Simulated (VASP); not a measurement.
Consider the following.

```yaml
crystal:
  lattice:
    - [0.00000, 2.19059, 2.19059]
    - [2.19059, 0.00000, 2.19059]
    - [2.19059, 2.19059, 0.00000]
  atoms:
    - { symbol: Ta, position: [0.00000, 0.00000, 0.00000] }
    - { symbol: C, position: [0.50000, 0.50000, 0.50000] }
```

Calculation: TPSS meta-GGA, VASP's PBE PAW potentials (set 64) (plane waves; VASP). Run with 520 eV cut-off, 14×14×14 Γ-centred mesh, first-order Methfessel-Paxton smearing of 0.10 eV, potentials Ta_pv C.

Unless said otherwise, spin-orbit coupling is left out, though it shifts the bands of the heavy elements here.

**Question.** Estimate the energy per atom (σ→0), pressure, band gap (on the k-mesh) with the smallest direct gap where there is one.

**Answer.** 
```yaml
band gap (on the k-mesh): none (metal, semimetal or under 0.01 eV)
energy per atom (σ→0): -12603 meV/atom
pressure: 23.23 GPa
```

The compound is TaC in the rock salt structure. This cell is one point of a volume scan, at 0.94 of the reference volume. The electron count is odd and the run is not spin-polarised, which forces a metal.
